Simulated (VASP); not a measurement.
# DyGa2 (P6/mmm) in VASP: density of states with PBEsol

Aim: the density of states of DyGa2 with PBEsol.

Program: VASP 6.6.1. These are calculated values, not measurements. Logs are shortened: lines on timing, memory, paths and dates and some standing lists are left out, and cuts for length are marked.

**1. The cell of the first run**

The structure is hexagonal, space group P6/mmm (No. 191). Conventional cell: a = 4.189 Å, b = 4.189 Å, c = 4.040 Å, α = 90.00°, β = 90.00°, γ = 120.00°. Dy (site symmetry 6/mmm) has 12 Ga at 3.15 Å and 2 Dy at 4.04 Å within 4.1 Å. Ga (site symmetry -6m2) has 3 Ga at 2.42 Å and 6 Dy at 3.15 Å within 3.2 Å.

**2. Density of states, PBEsol, collinear spin, ferromagnetic start**

POSCAR

```
DyGa2
1.0
    4.1887036054      0.0000000000      0.0000000000
   -2.0943518027      3.6275237312      0.0000000000
    0.0000000000      0.0000000000      4.0397051185
Dy Ga
1 2
Direct
    0.0000000000      0.0000000000      0.0000000000
    0.3333333333      0.6666666667      0.5000000000
    0.6666666667      0.3333333333      0.5000000000
```

INCAR.step1

```
SYSTEM = DyGa2
PREC     = Accurate       ! precision mode
ENCUT    = 520            ! plane-wave cutoff, eV
EDIFF    = 1E-6           ! SCF threshold, eV
ISMEAR   = 0              ! smearing method
SIGMA    = 0.05           ! smearing width, eV
LREAL    = .FALSE.        ! projectors in reciprocal space
LASPH    = .TRUE.         ! aspherical terms in the spheres
NELM     = 150            ! most SCF steps
ALGO     = Normal         ! electronic algorithm
ISIF     = 2              ! what is computed and relaxed
LWAVE    = .FALSE.        ! write WAVECAR
LCHARG   = .TRUE.         ! write CHGCAR
ISPIN    = 2              ! spin polarisation
MAGMOM   = 5.23 0 0       ! initial moments
LMAXMIX  = 6              ! l up to which the mixer works
GGA      = PS             ! functional
NBANDS   = 34             ! bands
```

KPOINTS.step1

```
regular mesh
0
G
  10 10 8
  0 0 0
```

INCAR.step2

```
SYSTEM = DyGa2
PREC     = Accurate       ! precision mode
ENCUT    = 520            ! plane-wave cutoff, eV
EDIFF    = 1E-6           ! SCF threshold, eV
ISMEAR   = -5             ! smearing method
SIGMA    = 0.05           ! smearing width, eV
LREAL    = .FALSE.        ! projectors in reciprocal space
LASPH    = .TRUE.         ! aspherical terms in the spheres
NELM     = 150            ! most SCF steps
ALGO     = Normal         ! electronic algorithm
ISIF     = 2              ! what is computed and relaxed
LWAVE    = .FALSE.        ! write WAVECAR
LCHARG   = .FALSE.        ! write CHGCAR
ISPIN    = 2              ! spin polarisation
MAGMOM   = 5.23 0 0       ! initial moments
LORBIT   = 11             ! projections on sites
LMAXMIX  = 6              ! l up to which the mixer works
GGA      = PS             ! functional
NBANDS   = 34             ! bands
NEDOS    = 2001           ! points of the DOS
ICHARG   = 11             ! starting density
```

KPOINTS.step2

```
regular mesh
0
G
  15 15 12
  0 0 0
```

Potentials or basis: VASP PAW PBE potentials, release 64 (Dy, Ga_d).

Started as:

```console
$ cat potpaw_PBE.64/Dy/POTCAR potpaw_PBE.64/Ga_d/POTCAR > POTCAR
$ cp INCAR.step1 INCAR
$ cp KPOINTS.step1 KPOINTS
$ mpirun -np 1 vasp_std > vasp.out
$ cp INCAR.step2 INCAR
$ cp KPOINTS.step2 KPOINTS
$ mpirun -np 1 vasp_std > vasp.out
```

OUTCAR:

```text
SYSTEM = DyGa2
   PREC = Accurate
   ENCUT = 520
   EDIFF = 1E-6
   ISMEAR = -5
   LREAL = .FALSE.
   LASPH = .TRUE.
   NELM = 150
   ISIF = 2
   ISPIN = 2
   LORBIT = 11
   GGA = PS
   ICHARG = 11

 ion  position               nearest neighbor table
   1  0.000  0.000  0.000-   2 3.15   3 3.15   2 3.15   3 3.15   3 3.15   3 3.15   2 3.15   2 3.15
                             3 3.15   3 3.15   2 3.15   2 3.15
   2  0.333  0.667  0.500-   3 2.42   3 2.42   3 2.42   1 3.15   1 3.15   1 3.15   1 3.15   1 3.15
                             1 3.15
   3  0.667  0.333  0.500-   2 2.42   2 2.42   2 2.42   1 3.15   1 3.15   1 3.15   1 3.15   1 3.15
                             1 3.15

  LATTYP: Found a hexagonal cell.
 ALAT       =     4.1887036054
 C/A-ratio  =     0.9644284960

  Lattice vectors:

 A1 = (   4.1887036054,   0.0000000000,   0.0000000000)
 A2 = (  -2.0943518027,   3.6275237312,   0.0000000000)
 A3 = (   0.0000000000,   0.0000000000,   4.0397051185)

Analysis of symmetry for initial positions (statically):
=====================================================================
 Subroutine PRICEL returns:
 Original cell was already a primitive cell.

 Routine SETGRP: Setting up the symmetry group for a
 hexagonal supercell.

 Subroutine GETGRP returns: Found 24 space group operations
 (whereof 24 operations were pure point group operations)
 out of a pool of 24 trial point group operations.

The static configuration has the point symmetry D_6h.

Analysis of symmetry for dynamics (positions and initial velocities):
=====================================================================
 Subroutine PRICEL returns:
 Original cell was already a primitive cell.

 Routine SETGRP: Setting up the symmetry group for a
 hexagonal supercell.

 Subroutine GETGRP returns: Found 24 space group operations
 (whereof 24 operations were pure point group operations)
 out of a pool of 24 trial point group operations.

The dynamic configuration has the point symmetry D_6h.

Analysis of structural, dynamic, and magnetic symmetry:
=====================================================================
 Subroutine PRICEL returns:
 Original cell was already a primitive cell.

 Routine SETGRP: Setting up the symmetry group for a
 hexagonal supercell.

 Subroutine GETGRP returns: Found 24 space group operations
 (whereof 24 operations were pure point group operations)
 out of a pool of 24 trial point group operations.

The overall configuration has the point symmetry D_6h.

 Subroutine INISYM returns: Found 24 space group operations
 (whereof 24 operations are pure point group operations),
 and found     1 'primitive' translations

----------------------------------------------------------------------------------------

                                     Primitive cell

  volume of cell :      61.3818

  direct lattice vectors                    reciprocal lattice vectors
     4.188703605  0.000000000  0.000000000     0.238737350  0.137835073  0.000000000
    -2.094351803  3.627523731  0.000000000     0.000000000  0.275670147  0.000000000
     0.000000000  0.000000000  4.039705118     0.000000000  0.000000000  0.247542821

  length of vectors
     4.188703605  4.188703605  4.039705118     0.275670147  0.275670147  0.247542821

  position of ions in fractional coordinates (direct lattice)
     0.000000000  0.000000000  0.000000000
     0.333333333  0.666666667  0.500000000
     0.666666667  0.333333333  0.500000000

  ion indices of the primitive-cell ions
   primitive index   ion index
                 1           1
                 2           2
                 3           3

----------------------------------------------------------------------------------------

 KPOINTS: regular mesh

Automatic generation of k-mesh.
 Grid dimensions read from file:
 generate k-points for:   15   15   12

 Generating k-lattice:

  Cartesian coordinates                     Fractional coordinates (reciprocal lattice)
     0.015915823  0.009189005  0.000000000     0.066666667  0.000000000  0.000000000
     0.000000000  0.018378010  0.000000000     0.000000000  0.066666667  0.000000000
     0.000000000  0.000000000  0.020628568     0.000000000  0.000000000  0.083333333

  Length of vectors
     0.018378010  0.018378010  0.020628568

  Shift w.r.t. Gamma in fractional coordinates (k-lattice)
     0.000000000  0.000000000  0.000000000

 TETIRR: Found   2748 inequivalent tetrahedra from    16200

 Subroutine IBZKPT returns following result:
 ===========================================

 Found    189 irreducible k-points:

 Following reciprocal coordinates:
            Coordinates               Weight
  0.000000  0.000000  0.000000      1.000000
  0.066667  0.000000  0.000000      6.000000
  0.133333  0.000000  0.000000      6.000000
  0.200000  0.000000  0.000000      6.000000
  0.266667  0.000000  0.000000      6.000000
  0.333333  0.000000  0.000000      6.000000
[... 16 lines left out ...]
  0.333333  0.200000  0.000000     12.000000
  0.400000  0.200000  0.000000      6.000000
 [... further k-points ...]
   k-points           NKPTS =    189   k-points in BZ     NKDIM =    189   number of bands    NBANDS=     34
   number of dos      NEDOS =   2001   number of ions     NIONS =      3
   total plane-waves  NPLWV =  30720
   dimension x,y,z NGX =    32 NGY =   32 NGZ =   30
   dimension x,y,z NGXF=    64 NGYF=   64 NGZF=   60
   ions per type =               1   2
   NGX,Y,Z   is equivalent  to a cutoff of  12.70, 12.70, 12.35 a.u.
   NGXF,Y,Z  is equivalent  to a cutoff of  25.40, 25.40, 24.69 a.u.
 SYSTEM =  DyGa2
   PREC   = accura    normal or accurate (medium, high low for compatibility)
   ISTART =      0    job   : 0-new  1-cont  2-samecut
   ICHARG =     11    charge: 1-file 2-atom 10-const
   ISPIN  =      2    spin polarized calculation?
   LNONCOLLINEAR =      F non collinear calculations
   LSORBIT =      F    spin-orbit coupling
   LASPH  =      T    aspherical Exc in radial PAW
   ENCUT  =  520.0 eV  38.22 Ry    6.18 a.u.   7.79  7.79  7.51*2*pi/ulx,y,z
   NELM   =    150;   NELMIN=  2; NELMDL=  0     # of ELM steps
   EDIFF  = 0.1E-05   stopping-criterion for ELM
   LREAL  =      F    real-space projection
   EDIFFG = 0.1E-04   stopping-criterion for IOM
   NSW    =      0    number of steps for IOM
   IBRION =     -1    ionic relax: 0-MD 1-quasi-New 2-CG
   NFREE  =      0    steps in history (QN), initial steepest desc. (CG)
   ISIF   =      2    stress and relaxation
   ISYM   =      2    0-nonsym 1-usesym 2-fastsym
   POTIM  = 0.5000    time-step for ionic-motion
   TEBEG  =    0.0;   TEEND  =   0.0 temperature during run
   PSTRESS=    0.0 pullay stress
   NELECT =      46.0000    total number of electrons
   NUPDOWN=      -1.0000    fix difference up-down
   EMIN   =  10.00;   EMAX   =-10.00  energy-range for DOS
   EFERMI =   0.00;   METHOD = LEGACY
   ISMEAR =    -5;   SIGMA  =   0.05  broadening in eV -4-tet -1-fermi 0-gaus
   EFERMI_NEDOS =   21; number of points for ismear=-14 and -15
   IALGO  =     38    algorithm
   IMIX   =      4    mixing-type and parameters
     AMIX     =   0.40;   BMIX     =  1.00
     AMIX_MAG =   1.60;   BMIX_MAG =  1.00
  volume/ion in A,a.u.               =      20.46       138.07
  Fermi-wavevector in a.u.,A,eV,Ry     =   1.487011  2.810044 30.085236  2.211202
  Thomas-Fermi vector in A             =   2.600226
   LORBIT       =     11    0 simple, 1 ext, 2 COOP (PROOUT), +10 PAW based schemes
   GGA     = PS    functional components
   LHFCALC =     F    Hartree Fock is set to
   AEXX    =    0.0000 exact exchange contribution
   IVDW    =     0    specifies the selected vdW correction
   LEPSILON=     F    determine dielectric tensor
   LRPA    =     F    only Hartree local field effects (RPA)
 spin polarized calculation
 Fermi weights with tetrahedron method with Bloechl corrections
  energy-cutoff  :      520.00
  volume of cell :       61.38
 maximum number of plane-waves:      1686
 NGX is ok and might be reduce to    32

 number of electron      45.9999997 magnetization       4.8123154

 Free energy of the ion-electron system (eV)
  ---------------------------------------------------
  ext. energy  EPLUGINS =         0.00000000
  ---------------------------------------------------
  free energy    TOTEN  =       -16.68606491 eV

  energy without entropy =      -16.68606491  energy(sigma->0) =      -16.68606491

 E-fermi :   4.5703     XC(G=0): -11.3037

 val. band max:        4.7110416687   @ k =   0.0000   0.0000   0.3333
 cond. band min:       4.4939279904   @ k =   0.2667   0.0000   0.0833
 fundamental gap:     -0.2171136783
 Fermi energy:         4.5702785074

 spin component 1

 k-point     1 :       0.0000    0.0000    0.0000
  band No.  band energies     occupation
      1     -42.4071      1.00000
      2     -18.3257      1.00000
      3     -18.0692      1.00000
      4     -18.0691      1.00000
      5     -10.1972      1.00000
      6     -10.1088      1.00000
[... 26 lines left out ...]
     33      10.2224      0.00000
     34      10.2225      0.00000
[... 820 lines left out ...]
      4     -18.1238      1.00000
      5     -10.3934      1.00000
      6     -10.2179      1.00000
[... 26 lines left out ...]
     33      13.0507      0.00000
     34      13.9227      0.00000

 [... further k-points ...]

 spin component 2

 k-point     1 :       0.0000    0.0000    0.0000
  band No.  band energies     occupation
      1     -40.3177      1.00000
      2     -16.7840      1.00000
      3     -16.5966      1.00000
      4     -16.5965      1.00000
      5     -10.1966      1.00000
      6     -10.1092      1.00000
[... 26 lines left out ...]
     33      10.5985      0.00000
     34      10.5986      0.00000
[... 820 lines left out ...]
      4     -16.6642      1.00000
      5     -10.3929      1.00000
      6     -10.2179      1.00000
[... 26 lines left out ...]
     33      13.6204      0.00000
     34      14.1042      0.00000

 [... further k-points ...]
[... 5 lines left out ...]
  --------------------------------------------------------------------------------------
  -------------------------------------------------------------------------------------
  Total        0.5068566      0.5068566      1.0357342      0.0000000      0.0000000      0.0000000
  in kB       13.2298862     13.2298862     27.0345624      0.0000000      0.0000000      0.0000000
  external PRESSURE =      17.8314450 kB  Pullay stress =       0.0000000 kB

 VOLUME and BASIS-vectors are now :
 -----------------------------------------------------------------------------
  energy-cutoff  :      520.00
  volume of cell :       61.38
      direct lattice vectors                 reciprocal lattice vectors
     4.188703605  0.000000000  0.000000000     0.238737350  0.137835073  0.000000000
    -2.094351803  3.627523731  0.000000000     0.000000000  0.275670147  0.000000000
     0.000000000  0.000000000  4.039705118     0.000000000  0.000000000  0.247542821

 POSITION                                       TOTAL-FORCE (eV/Angst)
 -----------------------------------------------------------------------------------
      0.00000      0.00000      0.00000        -0.000000     -0.000000      0.000000
     -0.00000      2.41835      2.01985         0.000000      0.000000      0.000000
      2.09435      1.20917      2.01985        -0.000000     -0.000000     -0.000000
 -----------------------------------------------------------------------------------
    total drift:                               -0.000000     -0.000000     -0.000000

  FREE ENERGIE OF THE ION-ELECTRON SYSTEM (eV)
  ---------------------------------------------------
  free  energy   TOTEN  =       -16.6860649070 eV

  energy  without entropy=      -16.6860649070  energy(sigma->0) =      -16.68606491

 total charge

# of ion       s       p       d       f       tot
--------------------------------------------------
    1        2.083   5.830   0.549   9.193  17.654
    2        0.908   0.936   9.952   0.000  11.797
    3        0.908   0.936   9.952   0.000  11.797
--------------------------------------------------
tot          3.899   7.702  20.453   9.193  41.247

 magnetization (x)

# of ion       s       p       d       f       tot
--------------------------------------------------
    1        0.004  -0.052   0.060   4.678   4.689
    2       -0.005   0.006   0.002   0.000   0.003
    3       -0.005   0.006   0.002   0.000   0.003
--------------------------------------------------
tot         -0.006  -0.040   0.064   4.678   4.696
```

Run time: 89 min. Hardware: 1 thread of AMD EPYC 7R43 (Zen 3), shared host; peak memory 0.63 GiB.

What came out:

```
Net moment                                            : 4.81 μB per cell
Site moments                                          : Dy +4.69; Ga +0.00 μB
Valence electrons inside the program's atomic spheres : Dy 17.65; Ga 11.80
```

Caveat: the magnetic or orbital state may not be the lowest; the PAW data sets were made with another functional, which shifts forces and pressure a little; spin-orbit coupling is left out, which moves the levels of the heavy elements; without U or exact exchange the f levels are misplaced, which can shift volumes; tetrahedron occupations give inexact forces and stress in metals.
